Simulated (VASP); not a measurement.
# Si (a cell with a defect) in VASP: a series of runs, part 3 of 3

VASP 6.6.1. Earlier steps stand in the parts before.

## 5. Single point, LDA

INCAR reads:

```
SYSTEM = Si
PREC = Accurate
ENCUT = 520
EDIFF = 1E-7
ISMEAR = -1
SIGMA = 0.05
LREAL = Auto
LASPH = .TRUE.
NELM = 60
ALGO = Normal
ISIF = 2
LWAVE = .FALSE.
LCHARG = .FALSE.
NBANDS = 163
```

KPOINTS reads:

```
regular mesh
0
G
  1 1 1
  0 0 0
```

POSCAR reads:

```
Si
1.0
   10.8600000000      0.0000000000      0.0000000000
    0.0000000000     10.8600000000      0.0000000000
    0.0000000000      0.0000000000     10.8600000000
Si
63
Direct
    0.4994902394      0.0000016575     -0.0002341621
    0.6239874770      0.1240907919      0.1254034070
    0.7496860958      0.2495729282     -0.0003407919
    0.8754783610      0.3751109576      0.1247884899
    0.7514279006     -0.0019112339      0.2507321363
    0.8745587477      0.1251956722      0.3746740331
   -0.0000163904      0.0000662983     -0.0003671271
    0.1252092081      0.1254107735      0.1246852670
    0.2496883978      0.2503083794     -0.0003679558
    0.3746442910      0.3750009208      0.1244765193
    0.4999104972      0.5001433702     -0.0006093002
    0.6252148250      0.6251126151      0.1242667587
    0.7497620626      0.7497168508     -0.0005918969
    0.8746790055      0.8745148250      0.1237144567
    0.2499046961     -0.0004048803      0.2498110497
    0.3754707182      0.1244789134      0.3736885820
    0.4999207182      0.2499988950      0.2496482505
    0.6251411602      0.3746113260      0.3748943831
    0.7485433702      0.5008267956      0.2506773481
    0.8748267956      0.6252712707      0.3739122468
    0.5011917127     -0.0013795580      0.5010120626
    0.6248594843      0.1256012891      0.6244528545
    0.7497634438      0.2496694291      0.4994782689
    0.8743314917      0.3745828729      0.6240407919
    0.7480599448     -0.0006065378      0.7491068140
    0.8759168508      0.1248453039      0.8742895948
   -0.0005278085      0.5001186924     -0.0004651934
    0.1245914365      0.6240316759      0.1247019337
    0.2499589319      0.7497153775     -0.0005162063
    0.3751168508      0.8755475138      0.1249846225
   -0.0002574586      0.2502837937      0.2497890424
    0.1241379374      0.3755464088      0.3742479742
    0.2495358195      0.4999193370      0.2498767035
    0.3742161142      0.6254717311      0.3747701657
    0.5011677716      0.7486754144      0.2508651934
    0.6250617864      0.8747579190      0.3750406077
   -0.0014273481     -0.0014118785      0.4982127993
    0.1244891344      0.1246988029      0.6253197053
    0.2498968692      0.2498465009      0.4993738490
    0.3750687845      0.3755494475      0.6250142726
    0.5008827808      0.5013447514      0.4980291897
    0.6244277164      0.6254840700      0.6243237569
    0.8751792818      0.8761512891      0.6258929098
    0.2497074586     -0.0001370166      0.7494933702
    0.3744096685      0.1255456722      0.8746852670
    0.4996966851      0.2505178637      0.7493895028
    0.6242256906      0.3753692449      0.8740896869
    0.7510542357      0.5013742173      0.7477665746
    0.8743360037      0.6252693370      0.8746258748
   -0.0011655617      0.7514139042      0.2502184162
    0.1250750460      0.8744150092      0.3748373849
   -0.0018729282      0.5014700737      0.5010061694
    0.1250976980      0.6252104972      0.6242512891
    0.2496174033      0.7498753223      0.4995653775
    0.3741684162      0.8747421731      0.6240778085
   -0.0001437385      0.2502640884      0.7493068140
    0.1249915285      0.3751112339      0.8746720994
    0.2500204420      0.5001346225      0.7493828729
    0.3754766114      0.6244719153      0.8739021179
    0.5010254144      0.7519837017      0.7482449355
    0.6249255064      0.8748627993      0.8753739411
   -0.0012550645      0.7487729282      0.7483476980
    0.1245679558      0.8757376611      0.8743721915
```

Command:

```sh
$ cat potpaw_LDA.64/Si/POTCAR > POTCAR
$ mpirun -np 1 vasp_gam > vasp.out
```

Wall time 4.2 min (1 thread of Intel Xeon Platinum 8488C (Sapphire Rapids), shared host); peak memory 0.68 GiB.

The run converged. Its results:

```yaml
Free_energy: -365.4437 eV
Pressure: -1.3 GPa
Largest_force: 0.027 eV/Å
Band_gap_on_the_k_mesh: zero (filled and empty bands touch)
```

Forces in eV/Å, atoms in the order of the input:
```
Si   0.002  0.004  0.001
Si  -0.001  0.016 -0.020
Si  -0.006  0.008  0.003
Si   0.000  0.006  0.004
Si   0.006  0.020  0.013
Si  -0.001 -0.001  0.005
Si   0.002  0.005 -0.010
Si  -0.006 -0.014 -0.001
Si   0.005 -0.003 -0.001
Si  -0.006 -0.008 -0.008
Si   0.011  0.001 -0.003
Si  -0.010  0.006 -0.005
Si  -0.004  0.011  0.004
Si  -0.010 -0.001 -0.006
Si   0.002  0.012 -0.002
Si  -0.012 -0.005  0.003
Si   0.011 -0.002 -0.005
Si  -0.002 -0.011  0.016
Si   0.000  0.016 -0.002
Si   0.005 -0.023  0.004
Si  -0.012  0.017  0.015
Si   0.003 -0.003 -0.002
Si  -0.002  0.010 -0.005
Si  -0.008 -0.014 -0.004
Si   0.004 -0.011 -0.010
Si   0.004  0.003 -0.002
Si  -0.003 -0.002 -0.005
Si  -0.012 -0.008  0.011
Si   0.001  0.006 -0.004
Si   0.001  0.001  0.003
Si  -0.004 -0.007 -0.002
Si   0.005 -0.001 -0.012
Si   0.002  0.009 -0.008
Si   0.004 -0.012 -0.006
Si   0.003 -0.006 -0.001
Si  -0.001 -0.016 -0.019
Si   0.005  0.024 -0.004
Si  -0.006 -0.012 -0.006
Si  -0.004  0.003  0.002
Si   0.002 -0.007  0.006
Si   0.004  0.004 -0.008
Si   0.009 -0.018  0.004
Si   0.004  0.001 -0.010
Si  -0.004  0.009 -0.001
Si   0.007 -0.008  0.003
Si   0.003 -0.010  0.001
Si  -0.004  0.017  0.007
Si  -0.008 -0.005  0.024
Si   0.011 -0.001  0.001
Si   0.004 -0.006  0.006
Si   0.006  0.013  0.009
Si   0.013  0.005 -0.010
Si   0.003  0.008  0.006
Si   0.000  0.000 -0.002
Si  -0.004  0.008 -0.001
Si  -0.007 -0.006  0.000
Si   0.002 -0.007  0.014
Si  -0.005  0.013 -0.001
Si   0.002 -0.014 -0.005
Si  -0.002 -0.008  0.007
Si   0.003  0.001 -0.003
Si  -0.002 -0.013  0.024
Si  -0.002  0.004 -0.004
```

Levels at points of the mesh, in eV from the Fermi level:
```tsv
k point	band 123	band 124	band 125	band 126	band 127	band 128
(0.00, 0.00, 0.00)	-0.81	-0.81	-0.81	0.05	0.05	0.06
```

Caveat: the k points lie up to 0.58 Å⁻¹ apart.

## 6. The runs side by side

| task | cell | gap on the mesh (eV) | pressure (GPa) | largest force (eV/Å) |
| --- | --- | --- | --- | --- |
| relaxation of the atoms | atoms relaxed, atomic positions A | none | -1.3 | 0.02 |
| single point | as given, atomic positions B | none | -1.3 | 0.03 |
| single point | as given, atomic positions C | none | -1.3 | 0.01 |

Alike in all rows: level LDA; potentials or basis VASP PAW LDA potentials, release 64 (Si); no spin polarisation; k mesh 1 × 1 × 1; cutoff (eV) 520; smearing fermi-dirac 0.05 eV.

Caveats: all runs use coarse meshes.

Total energies depend on the potentials used, so only differences within one code and one set of settings carry meaning.
